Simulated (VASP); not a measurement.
```
CELL_PARAMETERS angstrom
      3.02598     0.00000     0.00000
      0.00000     3.06858     0.00000
      0.00000     0.00000     3.07455
ATOMIC_POSITIONS crystal
  Ti 0.00000 0.00000 0.00000
  Co 0.52402 0.50000 0.50000
```

The base run (VASP): PBE GGA, plane waves, VASP's PBE PAW potentials (set 64). Numerical set-up: 400 eV cut-off, 11×11×11 Γ-centred mesh, first-order Methfessel-Paxton smearing of 0.10 eV, potentials Ti_sv Co.

One setting is varied; ΔE counts from the base run. The base run took about 30 core-seconds. The timings are rough (shared machines, no repeats); factors under 2 mean little.

Pressures at a finite cut-off, here 400 eV, hold a Pulay part, which wasn't tested here.

```csv
setting,cost over the base run,electronic steps,ΔE (meV/atom),pressure (GPa)
base run,reference,15,0.0,-13.20
ISYM = 1,within a factor of 2,15,0.0,-13.20
SYMPREC = 1E-3,within a factor of 2,15,0.0,-13.20
ISYM = 0,about 3 times,15,0.0,-13.20
ISYM = -1,…,15,0.0,-13.20
```

### Question
Complete the blanks.

### Answer

- ISYM = -1, cost over the base run: about 6 times

Left out are runs that failed, have no time on record or changed the cell.

The compound is TiCo in the CsCl type structure. The cell was not relaxed at this level, it is distorted from the ideal structure.
